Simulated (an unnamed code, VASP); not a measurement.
# Cross-check of LiMgF3 between VASP and the unnamed code, part 2 of 2

One calculation is typed for both programs; each brings its own data sets. How far apart do they land? The cell is generated by rule, not measured, and may not be a known phase. The two relaxations start from unlike cells of this crystal (the structure described is the unnamed code's start), so only their ends are compared.

VASP 6.6.1 and the unnamed code.

So far: The starting structure; VASP: relaxation of cell and atoms, PBEsol.

The structure was built from a prototype and need not be the compound's stable phase.

### Step 3. The unnamed code: relaxation of cell and atoms, PBEsol

Level of this step: the unnamed code beside VASP: Kohn-Sham DFT, plane waves, PBEsol (unnamed code).

The unnamed code runs on its PAW soft_1 files.

Its own start cell and the same functional and mesh now go to the unnamed code, which takes its cutoff from its data sets.

The input, input.yaml:

```yaml
crystal:
  lattice:
    - [3.8727366541, 0.0, 0.0]
    - [0.0, 3.8727366541, 0.0]
    - [0.0, 0.0, 3.8727366541]
  atoms:
    - { symbol: Li, position: [0.0894484166, -0.0894484166, -0.0894484166] }
    - { symbol: Mg, position: [0.502722594, 0.497277406, 0.497277406] }
    - { symbol: F, position: [0.4824434872, 0.5175565128, 0.0010449952] }
    - { symbol: F, position: [0.4824434872, 0.0010449952, 0.5175565128] }
    - { symbol: F, position: [-0.0010449952, 0.5175565128, 0.5175565128] }
kpoints:
  mp_grid: { grid: [8, 8, 8] }
hamiltonian:
  xc: pbesol
  pseudopotentials: { kind: paw, paw: { folder: soft_1 }, xc_functional: pbe }
scf:
  occupations: { method: fixed }
output:
  forces: true
  stress: true
  eigenvalues: true
  write_density: true
  write_potential: true
  elf: true
  volumetric_format: npy
relax:
  adjacent_minimum: "off"
  f_tol: 0.002
  max_steps: 120
  cell: { stress_tol: 0.03 }
```

Launch:

```bash
> dft run input.yaml --threads 8 --pin off --max-ram 16384MiB --backend cpu --events-out ev --progress --plain --runs-dir out
```

Numbers of over 12 decimals in the logs are rounded to 6 here.

What it wrote:

```text
Engine: dft, x86_64-unknown-linux-gnu
Pseudopotentials: kind: paw
Pseudopotential: Li, paw, valence charge 3, recommended cutoff 420 eV (normal), soft_1/Li.paw
Pseudopotential: Mg, paw, valence charge 10, recommended cutoff 420 eV (normal), soft_1/Mg.paw
Pseudopotential: F, paw, valence charge 7, recommended cutoff 420 eV (normal), soft_1/F.paw
Functional definition: PBEsol
  exchange = pbesol_x
  correlation = pbesol_c
Crystal: 5 atoms, lattice volume = 58.084 Å³
Basis set: ecut = 420 eV, 1141 PW (Γ), exchange–correlation on 54×54×54 points (8 copies of the dense FFT grid, shifted against one another)
Bands: 22, of which v1, the nominal top of the filled ones, is band 17 counted from 1 (16 counted from 0)
Symmetry: 6 space group operations
Space group: R3m (ITA 160), of the structure as read, at distance tolerance 3.9e-5 Å
k-points: 65 of 512 (time reversal used)
Non-local potential: Li, projectors of the file, l = 0: 3, l = 1: 2, l = 2: 1
Non-local potential: Mg, projectors of the file, l = 0: 3, l = 1: 2, l = 2: 1
Non-local potential: F, projectors of the file, l = 0: 2, l = 1: 2, l = 2: 1
PAW form: soft (Blöchl's): semilocal exchange-correlation on the pseudo side does not see the compensation charge
PAW frozen core: Mg, regenerated for the run's functional, and the local potential with it (the file was generated under x = pbe(κ = 0.804, μ = 0.219515), c = pbe(β = 0.066725))
PAW frozen core: F, regenerated for the run's functional, and the local potential with it (the file was generated under x = pbe(κ = 0.804, μ = 0.219515), c = pbe(β = 0.066725))
PAW one-centre angular grid: Li, 110 points (default); XC on 64 Gauss nodes
PAW one-centre angular grid: Mg, 110 points (default); XC on 64 Gauss nodes
PAW one-centre angular grid: F, 110 points (default); XC on 64 Gauss nodes
Initial density: superposition of atomic densities (chi_scale 0.1, normalization cell, long waves kept (reshape's long-wave potential 0.01 eV rms))
Initial wavefunctions: pseudopotential atomic-orbital guess
Functional: x = pbesol(κ = 0.804, μ = 0.123457), c = pbesol(β = 0.046)
SCF iter   1: F=—  HF=-4525.053183 eV  |F-HF|=—  |Δ(HF+E_count)|=         —  Δρ=1.01e-1  dr2=4.24e0  ethr=3.10e-3  ⟨swp⟩=4.8  Hψ=6278  notcnv=0  defer=181
preconditioner: auto → Resta (q_TF=auto, 2.495 Å⁻¹)  ε∞=2.9  [insulator: Δε(μ)=5.169 eV  Ē_g=17.199 eV  n_scr=18 (ndim 8)  ℏωp=23.9 eV  f_vac=0.008  ε∞_Penn≈2.9]
SCF iter   2: F=—  HF=-4523.953418 eV  |F-HF|=—  |Δ(HF+E_count)|=    1.10e0  Δρ=4.44e-2  dr2=1.09e0  ethr=3.10e-3  ⟨swp⟩=2.0  Hψ=3259  notcnv=0  defer=84
SCF iter   3: F=—  HF=-4523.728001 eV  |F-HF|=—  |Δ(HF+E_count)|=   2.25e-1  Δρ=1.85e-2  dr2=1.91e-1  ethr=3.10e-3  ⟨swp⟩=2.4  Hψ=2679  notcnv=0  defer=156
SCF iter   4: F=—  HF=-4523.679982 eV  |F-HF|=—  |Δ(HF+E_count)|=   4.80e-2  Δρ=3.93e-3  dr2=1.38e-2  ethr=5.61e-4  ⟨swp⟩=2.0  Hψ=2323  notcnv=0  defer=185
SCF iter   5: F=—  HF=-4523.681240 eV  |F-HF|=—  |Δ(HF+E_count)|=   1.26e-3  Δρ=1.32e-3  dr2=1.10e-3  ethr=4.07e-5  ⟨swp⟩=2.1  Hψ=2447  notcnv=0  defer=190
SCF iter   6: F=—  HF=-4523.682472 eV  |F-HF|=—  |Δ(HF+E_count)|=   1.23e-3  Δρ=2.22e-4  dr2=3.17e-5  ethr=3.23e-6  ⟨swp⟩=3.0  Hψ=2243  notcnv=0  defer=191
SCF iter   7: F=—  HF=-4523.682315 eV  |F-HF|=—  |Δ(HF+E_count)|=   1.58e-4  Δρ=4.58e-5  dr2=7.80e-7  ethr=9.33e-8  ⟨swp⟩=2.0  Hψ=2566  notcnv=0  defer=190
SCF iter   8: F=-4523.682317 eV  HF=-4523.682316 eV  |F-HF|=1.09e-7  |Δ(HF+E_count)|=   1.87e-6  Δρ=7.10e-6  dr2=2.59e-8  ethr=2.94e-10  ⟨swp⟩=14.9  Hψ=11845  notcnv=0
SCF 1 converged in 8 iterations: F = -4523.682317 eV  dr2 = 2.59e-8
  Residual-converged pass: ⟨swp⟩=1.0  Hψ=1691  notcnv=0  max |occ|·‖R‖ = 7.0e-9 eV (tolerance 1.0e-8 eV)  dr2=2.59e-8  dr2_onsite=1.56e-9  max |Δocc| = 0.0e0
  greatest PAW one-centre occupation: 1.000 electrons in one spin orbital (limit 2), on the Mg atom at site 1 (counted from 0), in its partial waves of l = 0
relax step   1: F+E_penalty+E_count = -4523.68231652 eV  Δ(F+E_penalty+E_count) = +0.000e0 eV  max|allowed force component| = 2.792e-1 eV/Å  Δτ_max = 0.0000 Å  P = +0.961 GPa  Ω = 58.084 Å³  (8 SCF iters, dr2 threshold 1.00e-7 eV, accepted)
[...]
relax step  13: F+E_penalty+E_count = -4523.85801029 eV  Δ(F+E_penalty+E_count) = -8.192e-4 eV  max|allowed force component| = 9.566e-5 eV/Å  Δτ_max = 0.0000 Å  P = +0.008 GPa  Ω = 61.094 Å³  stress off target by 3.21e-2 GPa  SCF on the basis re-selected at this cell (its energy is not comparable with the rows above)  (6 SCF iters)
[...]
relax step  14: F+E_penalty+E_count = -4523.85798957 eV  Δ(F+E_penalty+E_count) = +2.072e-5 eV  max|allowed force component| = 2.842e-5 eV/Å  Δτ_max = 0.0005 Å  P = -0.000 GPa  Ω = 61.105 Å³  energy of the carried Pulay correction = -2.333e-5 eV  (5 SCF iters, dr2 threshold 2.57e-9 eV, accepted)
[...]
relax step  15: F+E_penalty+E_count = -4523.85800401 eV  Δ(F+E_penalty+E_count) = -1.444e-5 eV  max|allowed force component| = 4.140e-5 eV/Å  Δτ_max = 0.0000 Å  P = +0.000 GPa  Ω = 61.105 Å³  stress off target by 2.72e-3 GPa  SCF on the basis re-selected at this cell (its energy is not comparable with the rows above)  (7 SCF iters)
basis re-selected at this cell: Δ(F+E_penalty+E_count) = -1.444e-5 eV, ΔP = +0.000 GPa vs the last step (what re-selecting the basis moved, of the pressure what is left beyond the Pulay correction that the steps carried, after the strain that the cell walked since its last selection, with what the two solves' SCF thresholds leave and, on support functions, any second-order correction that the steps lacked; it is no m [...]
SCF converged after 7 iterations
Free energy (F): -4523.858004 eV
Harris-Foulkes:  -4523.858004 eV  (|F-HF|=1.82e-12)
Internal energy: -4523.858004 eV  (E = F + TS)
E sigma→0 (E₀):  -4523.858004 eV
Fermi energy:    0.261926 eV
--- Per-component energies (eV) ---
  E_band       = -585.533208
  E_kinetic    = 683.457332
  E_local      = -4104.652504  (includes V_loc(G=0)·N_el)
  E_nonlocal   = 438.291346
  E_hartree    = 1508.127682
  E_xc         = -264.936000
  E_vxc        = -342.146523  (∫ρ·V_xc dr)
  E_paw        = -906.994903  (= ΣΔE_a)
  E_vpaw       = -276.740271  (= ΣTr[D̂ρ^β])
  E_aug_tail   = 0.002016  (compensation charges beyond the density's cutoff)
  E_ewald      = -1877.339163
  E_core_change = 0.186190  (= ΣΔE_core)
  E_smearing   = -0.000000  (= −TS)
  E_closure    = -0.000000  (closes the sum)
  Σ components = -4523.858004   (vs F -4523.858004, Δ=0.00e0)
--- Forces (eV/Å), atoms counted from 1 ---
  atom   1  Li     0.00003891    -0.00003891    -0.00003891
  atom   2  Mg    -0.00003302     0.00003302     0.00003302
  atom   3  F     -0.00000384     0.00000384     0.00001065
  atom   4  F     -0.00000384     0.00001065     0.00000384
  atom   5  F     -0.00001065     0.00000384     0.00000384
  max |Σ_I F_I| component: 1.25e-5 eV/Å
--- Stress (GPa, compression-positive) ---
        0.000080      -0.001320      -0.001320
       -0.001320       0.000080       0.001320
       -0.001320       0.001320       0.000080
  P = ⅓ Tr σ = 0.0001 GPa (0.001 kbar)
--- Band table (eV; the first three rows and the last of 65) ---
  k-point 0: bands = [... 13 lower, -0.4768, -0.2614, -0.2455, -0.2455, 6.4598, 12.5171, 13.0589, 13.0589, ... 1 higher]
  k-point 1: bands = [... 13 lower, -0.5569, -0.3308, -0.3120, -0.2513, 6.6789, 12.3273, 12.9886, 13.1842, ... 1 higher]
  k-point 2: bands = [... 13 lower, -0.8388, -0.4445, -0.4284, -0.2586, 7.2692, 11.4535, 13.4099, 13.4702, ... 1 higher]
  k-point 64: bands = [... 13 lower, -0.9794, 0.0126, 0.0126, 0.2619, 9.7731, 12.7215, 12.7215, 12.9261, ... 1 higher]
--- Relaxed structure (12 steps of the walk, 12 accepted, 3 SCFs on fresh bases) ---
  F+E_penalty+E_count = -4523.85800401 eV   max|allowed force component| = 4.140e-5 eV/Å   (the final SCF, on the basis selected at the relaxed cell)
  cell:  # Å, volume = 61.1051 Å³
    - [3.939834, -0.065490, -0.065490]
    - [-0.065490, 3.939834, 0.065490]
    - [-0.065490, 0.065490, 3.939834]
  atoms:
    - { symbol: Li, position: [0.136889, -0.136889, -0.136889] }
    - { symbol: Mg, position: [0.500407, 0.499593, 0.499593] }
    - { symbol: F, position: [0.463521, 0.536479, 0.00832444] }
    - { symbol: F, position: [0.463521, 0.00832444, 0.536479] }
    - { symbol: F, position: [-0.00832444, 0.536479, 0.536479] }
```

Run time: 11 s. Hardware: 8 threads of Intel Xeon Platinum 8581C at 2.30GHz (Emerald Rapids), shared host; peak memory 0.55 GiB.

### Step 4. Differences

Known differences besides the potentials themselves: fixed occupations in the unnamed code, narrow Gaussian smearing in VASP; the data sets hold 34 valence electrons in the unnamed code (on its PAW soft_1 files) and 26 in VASP; the cutoff is 420 eV in the unnamed code and 750 eV in VASP; the unnamed code makes its cores anew for this functional, VASP keeps those of its PBE data sets; the unnamed code adds a Pulay correction to the stress that steers its cell, VASP none. Total energies have different zeros and are not compared.

The two programs side by side:

| quantity | unnamed code | VASP | difference |
| --- | --- | --- | --- |
| volume (Å³) | 61.11 | 60.44 | +1.10 % |
| edge a after relaxation, in the typed setting (Å) | 3.941 | 3.926 | +0.37 % |

### Step 5. Summary of results

* difference in volume (relaxation of cell and atoms, PBEsol): 1.1 %

What this shows: The difference in volume is 1.1 % (relaxation of cell and atoms, PBEsol), within the 1.2 % picked in this series as the mark of a large difference, as far as the stopping tolerances let one tell. The data sets hold unlike numbers of valence electrons (34 in the unnamed code and 26 in VASP), so part of the differences may come from the potentials. How closely two codes agree says nothing of how well the functional describes the real material.

[Lines on the potential files, build, host, timing and source positions are cut from VASP's logs without a mark.]

[Logs are printed without paths, hosts, clocks, repeated set-up lines and the standing remarks that a program may print on its own settings, such as how far it seeks lower states.]

[Hosts, paths, dates, database ids (printed as entryN), source tags and the programs' standing remarks are cut or masked in the printed files.]

[VASP runs that did not converge can be left out without a line of their own.]
